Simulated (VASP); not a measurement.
Method: MS2 meta-GGA, VASP's PBE PAW potentials (set 64) (plane waves; VASP).

Input for VASP

### KPOINTS
```
Automatic mesh
0
Gamma
8 8 8
0 0 0
```

KPOINTS_OPT:
```
k-points along high-symmetry lines
10
Line-mode
Reciprocal
  0.000000   0.000000   0.000000 ! GAMMA
  0.500000   0.000000   0.500000 ! X

  0.500000   0.000000   0.500000 ! X
  0.625000   0.250000   0.625000 ! U

  0.375000   0.375000   0.750000 ! K
  0.000000   0.000000   0.000000 ! GAMMA

  0.000000   0.000000   0.000000 ! GAMMA
  0.500000   0.500000   0.500000 ! L

  0.500000   0.500000   0.500000 ! L
  0.500000   0.250000   0.750000 ! W

  0.500000   0.250000   0.750000 ! W
  0.500000   0.000000   0.500000 ! X
```

**POSCAR**
```
Li2S
1
   -0.0000000000     2.8189963809     2.8189963809
    2.8189963809     0.0000000000     2.8189963809
    2.8189963809     2.8189963809    -0.0000000000
Li S
2 1
Direct
  0.2500000000   0.2500000000   0.2500000000
  0.7500000000   0.7500000000   0.7500000000
  0.0000000000   1.0000000000   0.0000000000
```

**INCAR**
```
LEFG  =  .True.
LORBIT  =  11
PREC  =  Accurate
LWAVE  =  .False.
NEDOS  =  601   ! DOS grid
ENCUT  =  520   ! plane-wave cut-off (eV)
ISMEAR  =  -5   ! tetrahedra, Bloechl
SYSTEM  =  Li2S
LREAL  =  .False.   ! projection in real space or not
NELM  =  100
EDIFF  =  1E-7   ! SCF stop (eV)
LASPH  =  .True.   ! aspherical one-centre terms
ALGO  =  Normal   ! blocked Davidson
LCHARG  =  .False.
LMIXTAU  =  .True.
METAGGA  =  MS2
ISIF  =  2   ! forces and stress, cell fixed
```

POTCAR, in this order: Li_sv S (PBE.64 set). Program: vasp_std.

Output of the run:

**OSZICAR**
```
       N       E                     dE             d eps       ncg     rms          rms(c)
DAV:   1     0.256921874844E+02    0.25692E+02   -0.56446E+03   580   0.113E+03
DAV:   2    -0.195140814003E+02   -0.45206E+02   -0.43938E+02   762   0.191E+02
DAV:   3    -0.243760579220E+02   -0.48620E+01   -0.48496E+01   996   0.535E+01
DAV:   4    -0.245858919481E+02   -0.20983E+00   -0.20954E+00   870   0.113E+01
DAV:   5    -0.245914591102E+02   -0.55672E-02   -0.55667E-02   862   0.159E+00    0.657E+00
DAV:   6    -0.177768182876E+02    0.68146E+01   -0.20942E+00   584   0.182E+01    0.228E+00
DAV:   7    -0.188396046131E+02   -0.10628E+01   -0.96909E-01   588   0.112E+01    0.349E+00
DAV:   8    -0.187765975717E+02    0.63007E-01   -0.67488E-02   612   0.307E+00    0.275E+00
DAV:   9    -0.186965393102E+02    0.80058E-01   -0.18647E-01   586   0.614E+00    0.216E+00
DAV:  10    -0.185523906104E+02    0.14415E+00   -0.67441E-01   588   0.909E+00    0.591E-01
DAV:  11    -0.185326515362E+02    0.19739E-01   -0.30075E-02   710   0.264E+00    0.805E-01
DAV:  12    -0.185570952637E+02   -0.24444E-01   -0.52542E-02   588   0.384E+00    0.231E-01
DAV:  13    -0.185545065339E+02    0.25887E-02   -0.36370E-04   986   0.242E-01    0.231E-01
DAV:  14    -0.185560136118E+02   -0.15071E-02   -0.31683E-04   612   0.276E-01    0.287E-01
DAV:  15    -0.185907362461E+02   -0.34723E-01   -0.22501E-02   584   0.194E+00    0.407E-01
DAV:  16    -0.186063834701E+02   -0.15647E-01   -0.15552E-02   588   0.198E+00    0.254E-01
DAV:  17    -0.186087227935E+02   -0.23393E-02   -0.21016E-03   652   0.622E-01    0.178E-01
DAV:  18    -0.186088511923E+02   -0.12840E-03   -0.17730E-04   824   0.180E-01    0.175E-01
DAV:  19    -0.186087697282E+02    0.81464E-04   -0.80797E-05   600   0.137E-01    0.154E-01
DAV:  20    -0.186090841335E+02   -0.31441E-03   -0.34002E-04   584   0.266E-01    0.658E-02
DAV:  21    -0.186090820460E+02    0.20876E-05   -0.22120E-05   668   0.630E-02    0.636E-02
DAV:  22    -0.186090941327E+02   -0.12087E-04   -0.26270E-05   598   0.682E-02    0.385E-02
DAV:  23    -0.186091098993E+02   -0.15767E-04   -0.32449E-05   802   0.584E-02    0.832E-03
DAV:  24    -0.186091113068E+02   -0.14075E-05   -0.86948E-06   636   0.377E-02    0.210E-02
DAV:  25    -0.186091188576E+02   -0.75508E-05   -0.47113E-06   592   0.356E-02    0.123E-02
DAV:  26    -0.186091201017E+02   -0.12441E-05   -0.45804E-07   610   0.112E-02    0.107E-02
DAV:  27    -0.186091186457E+02    0.14560E-05   -0.40181E-07   606   0.106E-02    0.554E-03
DAV:  28    -0.186091173815E+02    0.12642E-05   -0.84449E-07   622   0.125E-02    0.758E-04
DAV:  29    -0.186091174332E+02   -0.51617E-07   -0.11619E-07   716   0.447E-03
   1 F= -.18609117E+02 E0= -.18609117E+02  d E =0.000000E+00
       N       E                     dE             ncg
       N       E                     dE             ncg
       N       E                     dE             ncg
```

**OUTCAR**
```
------------------------ aborting loop because EDIFF is reached ----------------------------------------
  FORCE on cell =-STRESS in cart. coord.  units (eV):
  Direction    XX          YY          ZZ          XY          YZ          ZX
  --------------------------------------------------------------------------------------
  Total       -0.0547101     -0.0547101     -0.0547101      0.0000000     -0.0000000     -0.0000000
  in kB       -1.9564302     -1.9564302     -1.9564302      0.0000000     -0.0000000     -0.0000000
  external PRESSURE =      -1.9564302 kB  Pullay stress =       0.0000000 kB
  volume of cell :       44.80
      direct lattice vectors                 reciprocal lattice vectors
     0.000000000  2.818996381  2.818996381    -0.177368089  0.177368089  0.177368089
     2.818996381  0.000000000  2.818996381     0.177368089 -0.177368089  0.177368089
     2.818996381  2.818996381  0.000000000     0.177368089  0.177368089 -0.177368089
 POSITION                                       TOTAL-FORCE (eV/Angst)
 -----------------------------------------------------------------------------------
      1.40950      1.40950      1.40950         0.000000      0.000000     -0.000000
      4.22849      4.22849      4.22849         0.000000     -0.000000      0.000000
      0.00000      0.00000      0.00000        -0.000000      0.000000     -0.000000
 -----------------------------------------------------------------------------------
    total drift:                                0.000000     -0.000000      0.000000
  FREE ENERGIE OF THE ION-ELECTRON SYSTEM (eV)
  ---------------------------------------------------
  free  energy   TOTEN  =       -18.6091174332 eV

  energy  without entropy=      -18.6091174332  energy(sigma->0) =      -18.60911743

 total charge

# of ion       s       p       d       tot
------------------------------------------
    1        2.023   0.042   0.000   2.065
    2        2.023   0.042   0.000   2.065
    3        1.282   2.530   0.000   3.812
--------------------------------------------------
tot          5.328   2.614   0.000   7.942

 Electric field gradients after diagonalization (V/A^2)
 (convention: |V_zz| > |V_xx| > |V_yy|)
----------------------------------------------------------------------
 ion       V_xx      V_yy      V_zz     asymmetry (V_yy - V_xx)/ V_zz
----------------------------------------------------------------------
   1      -0.005    -0.005     0.011       0.000
   2      -0.005    -0.005     0.011       0.000
   3       0.000     0.000    -0.001       0.000
```
(Selected blocks of OUTCAR.)

The compound is Li2S in the antifluorite structure. It was relaxed first.
